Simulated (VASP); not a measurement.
# NaTe3I (R3c) in VASP: single point with PBE+D4

Aim: the single point of NaTe3I with PBE+D4.

All numbers are computed with VASP 6.6.1; they aren't measurements. Logs are shortened: lines on timing, memory, paths and dates and some standing lists are left out, and cuts for length are marked.

**1. The cell of the first run**

Symmetry: R3c, No. 161, trigonal system. Conventional cell: a = 8.550 Å, b = 8.550 Å, c = 18.987 Å, α = 90.00°, β = 90.00°, γ = 120.00°. Within 4.0 Å of Na (site symmetry 3) lie 1 I at 2.92 Å and 6 Te at 3.21 to 3.94 Å. I (site symmetry 3) has 1 Na at 2.92 Å and 3 Te at 3.40 Å within 3.8 Å. Te (site symmetry 1) has 6 Te at 2.94 to 4.44 Å and 3 Na at 3.21 to 4.82 Å and 3 I at 3.40 to 4.63 Å within 4.9 Å.

**2. Single point, PBE+D4 (atoms displaced along a vibrational mode)**

File INCAR:

```
  PREC = Accurate
  ENCUT = 520
  EDIFF = 1E-7
  ISMEAR = 0
  SIGMA = 0.01
  LREAL = F
  LASPH = T
  NELM = 100
  ALGO = Normal
  ISIF = 2
  LWAVE = F
  LCHARG = F
  GGA = PE
  IVDW = 13
  NBANDS = 43
```

File KPOINTS:

```
Automatic mesh
0
Gamma
  6 6 6
```

File POSCAR:

```
NaTe3I
1.0
   -4.2751730163      2.4682685458     -6.3291140328
    4.2751730163      2.4682685458     -6.3291140328
    0.0000000000     -4.9365483296     -6.3291096501
Na I Te
2 2 6
Direct
    0.4848253951      0.4848253951      0.4848253951
    0.9848253951      0.9848253951      0.9848253951
    0.1386846359      0.1386846359      0.1386846359
    0.6386846359      0.6386846359      0.6386846359
    0.1203130057      0.3992340326      0.5044929305
    0.6203130057      1.0044929305      0.8992340326
    0.3992340326      0.5044929305      0.1203130057
    1.0044929305      0.8992340326      0.6203130057
    0.5044929305      0.1203130057      0.3992340326
    0.8992340326      0.6203130057      1.0044929305
```

Potentials or basis: VASP PAW PBE potentials, release 64 (Na_pv, I, Te).

Command:

```
$ cat potpaw_PBE.64/Na_pv/POTCAR potpaw_PBE.64/I/POTCAR potpaw_PBE.64/Te/POTCAR > POTCAR
$ mpirun -np 1 vasp_std > vasp.out
```

OUTCAR:

```text
PREC = Accurate
   ENCUT = 520
   EDIFF = 1E-7
   ISMEAR = 0
   LREAL = F
   LASPH = T
   NELM = 100
   ISIF = 2
   GGA = PE
   IVDW = 13

 ion  position               nearest neighbor table
   1  0.485  0.485  0.485-   4 2.92   7 3.21   9 3.21   5 3.21
   2  0.985  0.985  0.985-   3 2.92   8 3.21   6 3.21  10 3.21
   3  0.139  0.139  0.139-   2 2.92  10 3.40   6 3.40   8 3.40
   4  0.639  0.639  0.639-   1 2.92   5 3.40   9 3.40   7 3.40
   5  0.120  0.399  0.504-   9 2.94   7 2.94   1 3.21   4 3.40
   6  0.620  0.004  0.899-  10 2.94   8 2.94   2 3.21   3 3.40
   7  0.399  0.504  0.120-   9 2.94   5 2.94   1 3.21   4 3.40
   8  0.004  0.899  0.620-   6 2.94  10 2.94   2 3.21   3 3.40
   9  0.504  0.120  0.399-   5 2.94   7 2.94   1 3.21   4 3.40
  10  0.899  0.620  0.004-   6 2.94   8 2.94   2 3.21   3 3.40

  LATTYP: Found a trigonal (rhomboedric) cell.
 ALAT       =     8.0266517536
 COS(alpha) =     0.4326271574

  Lattice vectors:

 A1 = (  -4.2751730163,   2.4682685458,  -6.3291140328)
 A2 = (   4.2751730163,   2.4682685458,  -6.3291140328)
 A3 = (   0.0000000000,  -4.9365483296,  -6.3291096501)

Analysis of symmetry for initial positions (statically):
=====================================================================
 Subroutine PRICEL returns:
 Original cell was already a primitive cell.

 Routine SETGRP: Setting up the symmetry group for a
 trigonal (rhombohedral) supercell.

 Subroutine GETGRP returns: Found  6 space group operations
 (whereof  3 operations were pure point group operations)
 out of a pool of 12 trial point group operations.

The static configuration has the point symmetry C_3 .
 The point group associated with its full space group is C_3v.

Analysis of symmetry for dynamics (positions and initial velocities):
=====================================================================
 Subroutine PRICEL returns:
 Original cell was already a primitive cell.

 Routine SETGRP: Setting up the symmetry group for a
 trigonal (rhombohedral) supercell.

 Subroutine GETGRP returns: Found  6 space group operations
 (whereof  3 operations were pure point group operations)
 out of a pool of 12 trial point group operations.

The dynamic configuration has the point symmetry C_3 .
 The point group associated with its full space group is C_3v.

 Subroutine INISYM returns: Found  6 space group operations
 (whereof  3 operations are pure point group operations),
 and found     1 'primitive' translations

----------------------------------------------------------------------------------------

                                     Primitive cell

  volume of cell :     400.7198

  direct lattice vectors                    reciprocal lattice vectors
    -4.275173016  2.468268546 -6.329114033    -0.116954331  0.067523583 -0.052666718
     4.275173016  2.468268546 -6.329114033     0.116954331  0.067523583 -0.052666718
     0.000000000 -4.936548330 -6.329109650     0.000000000 -0.135047260 -0.052666598

  length of vectors
     8.026651754  8.026651754  8.026651754     0.144953555  0.144953555  0.144953555

  position of ions in fractional coordinates (direct lattice)
     0.484825395  0.484825395  0.484825395
     0.984825395  0.984825395  0.984825395
     0.138684636  0.138684636  0.138684636
     0.638684636  0.638684636  0.638684636
     0.120313006  0.399234033  0.504492930
     0.620313006  0.004492930  0.899234033
     0.399234033  0.504492930  0.120313006
     0.004492930  0.899234033  0.620313006
     0.504492930  0.120313006  0.399234033
     0.899234033  0.620313006  0.004492930

  ion indices of the primitive-cell ions
   primitive index   ion index
                 1           1
                 2           2
                 3           3
                 4           4
                 5           5
                 6           6
                 7           7
                 8           8
                 9           9
                10          10

----------------------------------------------------------------------------------------

 KPOINTS: Automatic mesh

Automatic generation of k-mesh.
 Grid dimensions read from file:
 generate k-points for:    6    6    6

 Generating k-lattice:

  Cartesian coordinates                     Fractional coordinates (reciprocal lattice)
    -0.019492388  0.011253931 -0.008777786     0.166666667  0.000000000  0.000000000
     0.019492388  0.011253931 -0.008777786     0.000000000  0.166666667  0.000000000
     0.000000000 -0.022507877 -0.008777766     0.000000000  0.000000000  0.166666667

  Length of vectors
     0.024158926  0.024158926  0.024158926

  Shift w.r.t. Gamma in fractional coordinates (k-lattice)
     0.000000000  0.000000000  0.000000000

 Subroutine IBZKPT returns following result:
 ===========================================

 Found     32 irreducible k-points:

 Following reciprocal coordinates:
            Coordinates               Weight
  0.000000  0.000000  0.000000      1.000000
  0.166667 -0.000000  0.000000      6.000000
  0.333333 -0.000000  0.000000      6.000000
  0.500000 -0.000000  0.000000      3.000000
  0.166667  0.166667  0.000000      6.000000
  0.333333  0.166667  0.000000     12.000000
[... 16 lines left out ...]
  0.500000  0.500000  0.166667      6.000000
 -0.333333  0.500000  0.166667     12.000000
 [... further k-points ...]
   k-points           NKPTS =     32   k-points in BZ     NKDIM =     32   number of bands    NBANDS=     43
   number of dos      NEDOS =    301   number of ions     NIONS =     10
   total plane-waves  NPLWV = 216000
   dimension x,y,z NGX =    60 NGY =   60 NGZ =   60
   dimension x,y,z NGXF=   120 NGYF=  120 NGZF=  120
   ions per type =               2   2   6
   NGX,Y,Z   is equivalent  to a cutoff of  12.43, 12.43, 12.43 a.u.
   NGXF,Y,Z  is equivalent  to a cutoff of  24.85, 24.85, 24.85 a.u.
 SYSTEM =  unknown system
   PREC   = accura    normal or accurate (medium, high low for compatibility)
   ISTART =      0    job   : 0-new  1-cont  2-samecut
   ICHARG =      2    charge: 1-file 2-atom 10-const
   ISPIN  =      1    spin polarized calculation?
   LNONCOLLINEAR =      F non collinear calculations
   LSORBIT =      F    spin-orbit coupling
   LASPH  =      T    aspherical Exc in radial PAW
   ENCUT  =  520.0 eV  38.22 Ry    6.18 a.u.  14.92 14.92 14.92*2*pi/ulx,y,z
   NELM   =    100;   NELMIN=  2; NELMDL= -5     # of ELM steps
   EDIFF  = 0.1E-06   stopping-criterion for ELM
   LREAL  =      F    real-space projection
   EDIFFG = 0.1E-05   stopping-criterion for IOM
   NSW    =      0    number of steps for IOM
   IBRION =     -1    ionic relax: 0-MD 1-quasi-New 2-CG
   NFREE  =      0    steps in history (QN), initial steepest desc. (CG)
   ISIF   =      2    stress and relaxation
   ISYM   =      2    0-nonsym 1-usesym 2-fastsym
   POTIM  = 0.5000    time-step for ionic-motion
   TEBEG  =    0.0;   TEEND  =   0.0 temperature during run
   PSTRESS=    0.0 pullay stress
   NELECT =      64.0000    total number of electrons
   NUPDOWN=      -1.0000    fix difference up-down
   EMIN   =  10.00;   EMAX   =-10.00  energy-range for DOS
   EFERMI =   0.00;   METHOD = LEGACY
   ISMEAR =     0;   SIGMA  =   0.01  broadening in eV -4-tet -1-fermi 0-gaus
   EFERMI_NEDOS =   21; number of points for ismear=-14 and -15
   IALGO  =     38    algorithm
   IMIX   =      4    mixing-type and parameters
     AMIX     =   0.40;   BMIX     =  1.00
     AMIX_MAG =   1.60;   BMIX_MAG =  1.00
  volume/ion in A,a.u.               =      40.07       270.42
  Fermi-wavevector in a.u.,A,eV,Ry     =   0.888221  1.678495 10.734142  0.788937
  Thomas-Fermi vector in A             =   2.009623
   LORBIT       =      0    0 simple, 1 ext, 2 COOP (PROOUT), +10 PAW based schemes
   GGA     = PE    functional components
   LHFCALC =     F    Hartree Fock is set to
   AEXX    =    0.0000 exact exchange contribution
   IVDW    =    13    specifies the selected vdW correction
   LEPSILON=     F    determine dielectric tensor
   LRPA    =     F    only Hartree local field effects (RPA)
 non-spin polarized calculation
 Gauss-broadening in eV      SIGMA  =   0.01
  energy-cutoff  :      520.00
  volume of cell :      400.72
 maximum number of plane-waves:     10824
   NGX = 29   NGY = 29   NGZ = 29

 number of electron      64.0000001 magnetization

 Free energy of the ion-electron system (eV)
  ---------------------------------------------------
  ext. energy  EPLUGINS =         0.00000000
  ---------------------------------------------------
  free energy    TOTEN  =       -26.24000085 eV

  energy without entropy =      -26.24000078  energy(sigma->0) =      -26.24000081

 E-fermi :   3.0695     XC(G=0):  -7.7604

 val. band max:        3.0425941166   @ k =   0.0000   0.0000   0.0000
 cond. band min:       3.0951661344   @ k =   0.0000   0.0000   0.0000
 fundamental gap:      0.0525720179
 Fermi energy:         3.0695177961

 k-point     1 :       0.0000    0.0000    0.0000
  band No.  band energies     occupation
      1     -21.1995      2.00000
      2     -21.1995      2.00000
      3     -21.1994      2.00000
      4     -21.1994      2.00000
      5     -21.1661      2.00000
      6     -21.1660      2.00000
[... 35 lines left out ...]
     42       8.1680      0.00000
     43       8.4493      0.00000

 k-point     2 :       0.1667   -0.0000    0.0000
  band No.  band energies     occupation
      1     -21.1995      2.00000
      2     -21.1995      2.00000
      3     -21.1994      2.00000
      4     -21.1994      2.00000
      5     -21.1661      2.00000
      6     -21.1660      2.00000
[... 35 lines left out ...]
     42       8.0286      0.00000
     43       8.3383      0.00000

 k-point     3 :       0.3333   -0.0000    0.0000
  band No.  band energies     occupation
      1     -21.1995      2.00000
      2     -21.1995      2.00000
      3     -21.1995      2.00000
      4     -21.1995      2.00000
      5     -21.1661      2.00000
      6     -21.1661      2.00000
[... 35 lines left out ...]
     42       7.6085      0.00000
     43       8.3278      0.00000

 k-point     4 :       0.5000   -0.0000    0.0000
  band No.  band energies     occupation
      1     -21.1995      2.00000
      2     -21.1995      2.00000
      3     -21.1995      2.00000
      4     -21.1995      2.00000
      5     -21.1661      2.00000
      6     -21.1661      2.00000
[... 863 lines left out ...]
     42       7.6794      0.00000
     43       7.9840      0.00000

 k-point    23 :       0.5000    0.5000    0.1667
  band No.  band energies     occupation
      1     -21.1995      2.00000
      2     -21.1995      2.00000
      3     -21.1995      2.00000
      4     -21.1994      2.00000
      5     -21.1661      2.00000
      6     -21.1661      2.00000
[... 35 lines left out ...]
     42       7.6864      0.00000
     43       7.9557      0.00000

 k-point    24 :      -0.3333    0.5000    0.1667
  band No.  band energies     occupation
      1     -21.1995      2.00000
      2     -21.1995      2.00000
      3     -21.1995      2.00000
      4     -21.1994      2.00000
      5     -21.1661      2.00000
      6     -21.1661      2.00000
[... 35 lines left out ...]
     42       7.5803      0.00000
     43       7.9728      0.00000

 [... further k-points ...]

------------------------ aborting loop because EDIFF is reached ----------------------------------------

  DFT-D4 for vdW energy calculation

  Edisp (eV):   -2.98409

  FORCE on cell =-STRESS in cart. coord.  units (eV):
  Direction    XX          YY          ZZ          XY          YZ          ZX
  --------------------------------------------------------------------------------------
  -------------------------------------------------------------------------------------
  Total      -6.40358    -6.40358    -0.46714     0.00000     0.00000    -0.00000
  in kB     -25.60309   -25.60309    -1.86774     0.00000     0.00001    -0.00000
  external pressure =      -17.69 kB  Pullay stress =        0.00 kB

 VOLUME and BASIS-vectors are now :
 -----------------------------------------------------------------------------
  energy-cutoff  :      520.00
  volume of cell :      400.72
      direct lattice vectors                 reciprocal lattice vectors
    -4.275173016  2.468268546 -6.329114033    -0.116954331  0.067523583 -0.052666718
     4.275173016  2.468268546 -6.329114033     0.116954331  0.067523583 -0.052666718
     0.000000000 -4.936548330 -6.329109650     0.000000000 -0.135047260 -0.052666598

 POSITION                                       TOTAL-FORCE (eV/Angst)
 -----------------------------------------------------------------------------------
      0.00000     -0.00001     -9.20554         0.000000      0.000000      0.101460
      0.00000     -0.00001    -18.69921         0.000000      0.000000      0.101460
      0.00000     -0.00000     -2.63325         0.000000     -0.000000     -0.126902
      0.00000     -0.00001    -12.12692         0.000000     -0.000000     -0.126902
      1.19244     -1.20807     -6.48126        -0.592256      0.490088      0.008480
     -2.63274     -2.89692     -9.64582        -0.720556      0.267865      0.008480
      0.45000      1.63671     -6.48127        -0.128301     -0.757952      0.008481
      3.82517     -0.83156     -9.64582         0.128301     -0.757952      0.008481
     -1.64244     -0.42865     -6.48126         0.720556      0.267865      0.008480
     -1.19244      3.72847     -9.64582         0.592256      0.490088      0.008480
 -----------------------------------------------------------------------------------
    total drift:                                0.000000     -0.000000      0.001840

  FREE ENERGIE OF THE ION-ELECTRON SYSTEM (eV)
  ---------------------------------------------------
  free  energy   TOTEN  =       -29.2240944154 eV

  energy  without entropy=      -29.2240943410  energy(sigma->0) =      -29.22409438
```

It took 10 min on 1 thread of Intel Xeon Platinum 8259CL at 2.50GHz (Skylake/Cascade Lake), shared host; peak memory 0.79 GiB.

What came out:

- Free energy: -29.2241 eV
- Pressure: -1.8 GPa
- Largest force: 0.769 eV/Å
- Band gap on the k mesh: 0.05 eV
- Dispersion energy per atom: -0.298 eV

Forces in eV/Å, atoms in the order of the input:
```
Na   0.000  0.000  0.101
Na   0.000  0.000  0.101
I    0.000  0.000 -0.127
I    0.000  0.000 -0.127
Te  -0.592  0.490  0.008
Te  -0.721  0.268  0.008
Te  -0.128 -0.758  0.008
Te   0.128 -0.758  0.008
Te   0.721  0.268  0.008
Te   0.592  0.490  0.008
```

Levels at points of the mesh, in eV from the valence-band top:
```
           k point  band 30  band 31  band 32  band 33  band 34  band 35
(0.00, 0.00, 0.00)    -1.01     0.00     0.00     0.05     0.95     1.06
(0.50, 0.00, 0.00)    -0.76    -0.48    -0.48     0.56     0.56     1.18
(0.50, 0.50, 0.00)    -0.94    -0.50    -0.12     0.46     0.56     1.06
(0.50, 0.50, 0.50)    -0.77    -0.77    -0.77     0.38     0.38     1.24
```

Caveat: the cell differs from its parent crystal (atoms displaced along a vibrational mode); semilocal functionals underestimate gaps, and a narrow one can read as zero; spin-orbit coupling is left out, which moves the levels of the heavy elements.
